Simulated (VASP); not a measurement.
Computed with PBE GGA, VASP's PBE PAW potentials (set 64) (plane waves; VASP).

VASP ran on this input.

**INCAR**
```
SYSTEM=AsGe62
PREC=Normal; ENCUT=400; LREAL=Auto
LASPH=.True.; ISYM=0; NELECT=255.0
EDIFF=1E-5; NELM=100; NELMIN=4
ALGO=Fast; LMAXMIX=4
ISMEAR=0; SIGMA=0.05
GGA=PE
ISPIN=2; MAGMOM=63*0.0476; NUPDOWN=3
IBRION=2; NSW=70; ISIF=2
EDIFFG=-0.03
LWAVE=.True.; LCHARG=.False.; LORBIT=10
```

### POSCAR
```
AsGe62
1
   11.5673955216     0.0000000000     0.0000000000
    0.0000000000    11.5673955216    -0.0000000000
   -0.0000000000    -0.0000000000    11.5673955216
Ge As
62 1
Direct
  0.5000000000   0.0000000000   0.0000000000
  0.6250000000   0.1250000000   0.1250000000
  0.7500000000   0.2500000000   0.0000000000
  0.8750000000   0.3750000000   0.1250000000
  0.7500000000   0.0000000000   0.2500000000
  0.8750000000   0.1250000000   0.3750000000
  0.0000000000   0.0000000000   0.0000000000
  0.1250000000   0.1250000000   0.1250000000
  0.2500000000   0.2500000000   0.0000000000
  0.3750000000   0.3750000000   0.1250000000
  0.5000000000   0.5000000000   0.0000000000
  0.6250000000   0.6250000000   0.1250000000
  0.7500000000   0.7500000000   0.0000000000
  0.8750000000   0.8750000000   0.1250000000
  0.2500000000   0.0000000000   0.2500000000
  0.3750000000   0.1250000000   0.3750000000
  0.4982870000   0.2467890000   0.2508460000
  0.7470180000   0.5026720000   0.2500010000
  0.8750000000   0.6250000000   0.3750000000
  0.5000000000   0.0000000000   0.5000000000
  0.6250000000   0.1250000000   0.6250000000
  0.7490890000   0.2457350000   0.4997200000
  0.8750000000   0.3750000000   0.6250000000
  0.7500000000   0.0000000000   0.7500000000
  0.8750000000   0.1250000000   0.8750000000
  0.0000000000   0.5000000000   0.0000000000
  0.1250000000   0.6250000000   0.1250000000
  0.2500000000   0.7500000000   0.0000000000
  0.3750000000   0.8750000000   0.1250000000
  0.0000000000   0.2500000000   0.2500000000
  0.1250000000   0.3750000000   0.3750000000
  0.2500000000   0.5000000000   0.2500000000
  0.3750000000   0.6250000000   0.3750000000
  0.5000000000   0.7500000000   0.2500000000
  0.6250000000   0.8750000000   0.3750000000
  0.0000000000   0.0000000000   0.5000000000
  0.1250000000   0.1250000000   0.6250000000
  0.2500000000   0.2500000000   0.5000000000
  0.3750000000   0.3750000000   0.6250000000
  0.6250000000   0.6250000000   0.6250000000
  0.7500000000   0.7500000000   0.5000000000
  0.8750000000   0.8750000000   0.6250000000
  0.2500000000   0.0000000000   0.7500000000
  0.3750000000   0.1250000000   0.8750000000
  0.5000000000   0.2500000000   0.7500000000
  0.6250000000   0.3750000000   0.8750000000
  0.7500000000   0.5000000000   0.7500000000
  0.8750000000   0.6250000000   0.8750000000
  0.0000000000   0.7500000000   0.2500000000
  0.1250000000   0.8750000000   0.3750000000
  0.0000000000   0.5000000000   0.5000000000
  0.1250000000   0.6250000000   0.6250000000
  0.2500000000   0.7500000000   0.5000000000
  0.3750000000   0.8750000000   0.6250000000
  0.0000000000   0.2500000000   0.7500000000
  0.1250000000   0.3750000000   0.8750000000
  0.2500000000   0.5000000000   0.7500000000
  0.3750000000   0.6250000000   0.8750000000
  0.5000000000   0.7500000000   0.7500000000
  0.6250000000   0.8750000000   0.8750000000
  0.0000000000   0.7500000000   0.7500000000
  0.1250000000   0.8750000000   0.8750000000
  0.5022550000   0.5001510000   0.5004660000
```

KPOINTS:
```
Automatic
0
Gamma
  1 1 1
```

POTCAR, in this order: Ge As (PBE.64 set). Program: vasp_gam.

The cell is charged, with a uniform compensating background. NUPDOWN holds the cell moment at 3 μB, a high-spin state that need not be the ground state. The supercell is sampled at Γ alone, which is coarse: total energies, pressure and levels can be off, energies of defects by several tenths of an eV.

Question: Predict the energy per atom (σ→0).

Answer: 
energy per atom (σ→0): -4.258 eV/atom

### OSZICAR
```
...
  15 F= -.26825512E+03 E0= -.26825402E+03  d E =-.457869E-02  mag=     3.0000
       N       E                     dE             d eps       ncg     rms          rms(c)
DAV:   1    -0.268255961447E+03   -0.84425E-03   -0.11423E-01   656   0.608E-01    0.962E-02
RMM:   2    -0.268256583802E+03   -0.62236E-03   -0.71517E-03   640   0.146E-01    0.340E-02
RMM:   3    -0.268256727362E+03   -0.14356E-03   -0.12964E-03   683   0.594E-02    0.215E-02
RMM:   4    -0.268256733151E+03   -0.57889E-05   -0.13202E-04   615   0.208E-02    0.114E-02
RMM:   5    -0.268256734508E+03   -0.13570E-05   -0.33583E-05   447   0.104E-02
  16 F= -.26825673E+03 E0= -.26825556E+03  d E =-.161474E-02  mag=     3.0000
```

The cell is a supercell with a defect, built from Ge (diamond): As_Ge-vac_Ge, charge -2.
